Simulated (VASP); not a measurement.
Here is a VASP 6.6.1 calculation.

File INCAR:

```
PREC = Accurate ; ENCUT = 520
EDIFF = 1E-7 ; ISMEAR = -1
SIGMA = 0.05 ; LREAL = F
LASPH = T ; NELM = 60
ALGO = Normal ; ISIF = 2
LWAVE = F ; LCHARG = T
GGA = PE ; LELF = T
LVHAR = T ; NBANDS = 29
```

The input KPOINTS:

```
Automatic mesh
0
Gamma
  10 10 4
```

Contents of POSCAR:

```
Hf3Ti
1.0
    3.0069887300      0.0000000000      0.0000000000
   -1.5034943600      2.6041286300      0.0000000000
    0.0000000000      0.0000000000      7.5656822100
Hf Ti
3 1
Direct
    0.3333333300      0.6666666700      0.5000000000
    0.0000000000      0.0000000000      0.8033263700
    0.0000000000      0.0000000000      0.1966736300
    0.3333333300      0.6666666700      0.0000000000
```

Potentials or basis: VASP PAW PBE potentials, release 64 (Hf_pv, Ti_sv).

The run is started by

```sh
$ cat potpaw_PBE.64/Hf_pv/POTCAR potpaw_PBE.64/Ti_sv/POTCAR > POTCAR
$ mpirun -np 1 vasp_std > vasp.out
```

(1) Predict the largest force.

(2) What does it give for the band gap on the k mesh?

(3) Predict the pressure.

## Answers

(1) 6.755 eV/Å.

(2) none (metal or under the smearing width).

(3) 76.2 GPa.

Caveat: the pressure on the cell as given is tens of GPa; forces of over 1 eV/Å show positions far from the minimum, so gaps and moduli don't describe the material at rest.

Cost: the PBE single point behind this (4 atoms in its input) took 60 s of wall time on one MPI rank of Intel Xeon 6975P-C (Granite Rapids). The host was shared with other jobs.
